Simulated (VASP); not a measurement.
Output of a VASP run:

### OSZICAR
```
       N       E                     dE             d eps       ncg     rms          rms(c)
DAV:   1     0.177845137148E+03    0.17785E+03   -0.11599E+04  6208   0.160E+03
DAV:   2     0.811852516839E+01   -0.16973E+03   -0.16788E+03  6230   0.361E+02
DAV:   3    -0.728215790264E+01   -0.15401E+02   -0.15317E+02  7006   0.127E+02
DAV:   4    -0.769123961566E+01   -0.40908E+00   -0.40840E+00  6866   0.225E+01
DAV:   5    -0.770564393701E+01   -0.14404E-01   -0.14404E-01  8286   0.367E+00    0.306E+00
DAV:   6    -0.767039971854E+01    0.35244E-01   -0.22733E-02  7192   0.198E+00    0.181E+00
DAV:   7    -0.765325267213E+01    0.17147E-01   -0.45659E-02  6592   0.226E+00    0.160E-01
DAV:   8    -0.765497810549E+01   -0.17254E-02   -0.43375E-03  6562   0.807E-01    0.544E-02
DAV:   9    -0.765538041537E+01   -0.40231E-03   -0.56482E-04  6698   0.153E-01    0.183E-02
DAV:  10    -0.765539141972E+01   -0.11004E-04   -0.35513E-05  6906   0.555E-02    0.520E-03
DAV:  11    -0.765539547841E+01   -0.40587E-05   -0.78729E-06  5018   0.185E-02    0.158E-03
DAV:  12    -0.765539566188E+01   -0.18347E-06   -0.24002E-07  4156   0.601E-03
   1 F= -.76553957E+01 E0= -.76553458E+01  d E =-.149537E-03
```

**OUTCAR**
```
------------------------ aborting loop because EDIFF is reached ----------------------------------------
  FORCE on cell =-STRESS in cart. coord.  units (eV):
  Direction    XX          YY          ZZ          XY          YZ          ZX
  --------------------------------------------------------------------------------------
  Total        0.5419113      0.5264711      0.5429282      0.0842895     -0.1194817      0.4264077
  in kB       12.2464051     11.8974787     12.2693863      1.9048192     -2.7001117      9.6361921
  external PRESSURE =      12.1377567 kB  Pullay stress =       0.0000000 kB
  volume of cell :       70.90
      direct lattice vectors                 reciprocal lattice vectors
     0.000000000  3.284985000  3.284985000    -0.152207697  0.152207697  0.152207697
     3.284985000  0.000000000  3.284985000     0.152207697 -0.152207697  0.152207697
     3.284985000  3.284985000  0.000000000     0.152207697  0.152207697 -0.152207697
 POSITION                                       TOTAL-FORCE (eV/Angst)
 -----------------------------------------------------------------------------------
      3.27812      0.02343      3.28992         0.089352     -0.332722     -0.057129
      1.64936      1.61906      1.63756        -0.089352      0.332722      0.057129
 -----------------------------------------------------------------------------------
    total drift:                                0.000000      0.000000      0.000000
  FREE ENERGIE OF THE ION-ELECTRON SYSTEM (eV)
  ---------------------------------------------------
  free  energy   TOTEN  =        -7.6553956619 eV

  energy  without entropy=       -7.6552461246  energy(sigma->0) =       -7.65534582
```
(Selected blocks of OUTCAR.)

**POSCAR**
```
Sn
1
    0.0000000000     3.2849850000     3.2849850000
    3.2849850000     0.0000000000     3.2849850000
    3.2849850000     3.2849850000     0.0000000000
Sn
2
Direct
  0.0053630000  -0.0038600000   0.0017690000
  0.2446370000   0.2538600000   0.2482310000
```

Question: Reconstruct the remaining input files.

Answer: Several could match; the one computed here: the input of the run itself, PBE GGA, plane waves, VASP's PBE PAW potentials (set 64).

INCAR:
```
ALGO = Normal
EDIFF = 1E-6
ENCUT = 300
GGA = PE
ISIF = 2
ISMEAR = 1
LASPH = T
LCHARG = F
LMAXMIX = 4
LREAL = F
LWAVE = F
NELM = 100
PREC = Accurate
SIGMA = 0.1
SYSTEM = Sn
```

File KPOINTS:
```
Automatic mesh
0
Gamma
7 7 7
0 0 0
```

POTCAR, in this order: Sn_d (PBE.64 set). Program: vasp_std.

At this cut-off the stress carries a Pulay error, which pulls relaxed volumes low.

The structure comes from a computed database's Sn entry; how it stands against other phases isn't given here. The cell was not relaxed at this level, atoms are displaced from their ideal sites.
